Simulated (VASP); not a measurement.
A run of VASP 6.6.1 is set up as follows.

File INCAR:

```
  PREC = Accurate
  ENCUT = 600
  EDIFF = 1E-6
  ISMEAR = 0
  SIGMA = 0.03
  LREAL = False
  LASPH = True
  NELM = 150
  ALGO = Normal
  ISIF = 3
  LWAVE = False
  LCHARG = False
  ISPIN = 2
  MAGMOM = 1 0 0
  LORBIT = 11
  LMAXMIX = 4
  GGA = PS
  IBRION = 2
  NSW = 90
  EDIFFG = -0.01
  AMIX = 0.2
  BMIX = 1E-4
  AMIX_MAG = 0.8
  BMIX_MAG = 1E-4
  LATTICE_CONSTRAINTS = .TRUE. .TRUE. .FALSE.
```

KPOINTS

```
regular mesh
0
Gamma
  12 12 1
```

The input POSCAR:

```
MoSeS
1.0
    3.4394182400      0.0000000000      0.0000000000
   -1.7197091200      2.9786235700      0.0000000000
    0.0000000000      0.0000000000     21.2290008000
Mo S Se
1 1 1
Direct
    0.0000000000      0.0000000000      0.5000000000
    0.3333333300      0.6666666700      0.5760516400
    0.3333333300      0.6666666700      0.4239483600
```

Potentials or basis: VASP PAW PBE potentials, release 64 (Mo_sv, S, Se).

Command:

```bash
$ cat potpaw_PBE.64/Mo_sv/POTCAR potpaw_PBE.64/S/POTCAR potpaw_PBE.64/Se/POTCAR > POTCAR
$ mpirun -np 1 vasp_std > vasp.out
```

Task: Predict the relaxed cell.

Result: a = 3.204 Å, b = 3.204 Å, c = 21.229 Å, α = 90.00°, β = 90.00°, γ = 120.00°.

Task: Predict the relaxed volume.

Result: 62.92 Å³/atom.

Task: Predict the space group after relaxing (to 0.05 Å).

Result: P3m1 (No. 156).

Step by step:
```tsv
step	energy change (eV)	largest force (eV/Å)	pressure (GPa)	volume (Å³)
1	0.0000	2.0582	-4.11	217.49
2	-0.1970	3.1042	5.99	174.23
3	-0.5757	0.5181	0.24	191.52
4	-0.5758	0.5351	0.36	191.02
5	-0.5862	0.2772	0.04	190.13
6	-0.5864	0.3097	0.00	190.02
7	-0.5892	0.1202	-0.08	188.71
8	-0.5896	0.0207	-0.06	189.04
9	-0.5896	0.0155	0.03	188.57
10	-0.5896	0.0061	0.01	188.77
```

Caveat: the PAW data sets were made with another functional, which shifts forces and pressure a little.

The PBEsol cell relaxation behind this (3 atoms in its input) took 14 min of wall time on one MPI rank of Intel Xeon 6975P-C (Granite Rapids). The host was shared with other jobs.
